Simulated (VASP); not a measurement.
OSZICAR of a VASP run on Ag2O (cuprite):

OSZICAR:
```
       N       E                     dE             d eps       ncg     rms          rms(c)
DAV:   1     0.435096090739E+03    0.43510E+03   -0.32420E+04   660   0.190E+03
DAV:   2    -0.427491620320E+01   -0.43937E+03   -0.42581E+03   709   0.400E+02
DAV:   3    -0.302747010086E+02   -0.26000E+02   -0.25741E+02   758   0.948E+01
DAV:   4    -0.306526027847E+02   -0.37790E+00   -0.37718E+00   710   0.122E+01
DAV:   5    -0.306560910462E+02   -0.34883E-02   -0.34850E-02   795   0.114E+00    0.245E+01
DAV:   6    -0.269933348003E+02    0.36628E+01   -0.23412E+01   814   0.375E+01    0.143E+01
DAV:   7    -0.267272952114E+02    0.26604E+00   -0.21817E+00   712   0.126E+01    0.102E+01
DAV:   8    -0.267994638775E+02   -0.72169E-01   -0.13550E+00   715   0.620E+00    0.406E+00
DAV:   9    -0.266868992761E+02    0.11256E+00   -0.33726E-01   843   0.371E+00    0.104E+00
DAV:  10    -0.266844229973E+02    0.24763E-02   -0.40486E-02   665   0.115E+00    0.177E-01
DAV:  11    -0.266844449731E+02   -0.21976E-04   -0.48600E-04   781   0.140E-01    0.145E-01
DAV:  12    -0.266844411728E+02    0.38002E-05   -0.72330E-05   745   0.674E-02    0.660E-02
DAV:  13    -0.266844034154E+02    0.37757E-04   -0.13952E-04   939   0.897E-02    0.115E-02
DAV:  14    -0.266844046840E+02   -0.12686E-05   -0.13554E-05   652   0.238E-02    0.108E-02
DAV:  15    -0.266844044361E+02    0.24784E-06   -0.70191E-07   345   0.516E-03
   1 F= -.26684404E+02 E0= -.26684297E+02  d E =-.266844E+02
```

### Question
Which electronic solver shows in the log?

### Answer
It is blocked Davidson (ALGO = Normal, or the opening steps of other solvers). The INCAR had ALGO = Normal.

### Question
Can the final energy be trusted as converged?

### Answer
Self-consistency was reached. It stopped with EDIFF = 1E-6, NELM = 100, NSW = 40 and EDIFFG = -0.02 after 1 ionic step (LDA (Ceperley-Alder, Perdew-Zunger), plane waves, VASP's LDA PAW potentials (set 64)).

The compound is Ag2O in the cuprite structure. It was relaxed first, which changed the volume by -6 %.
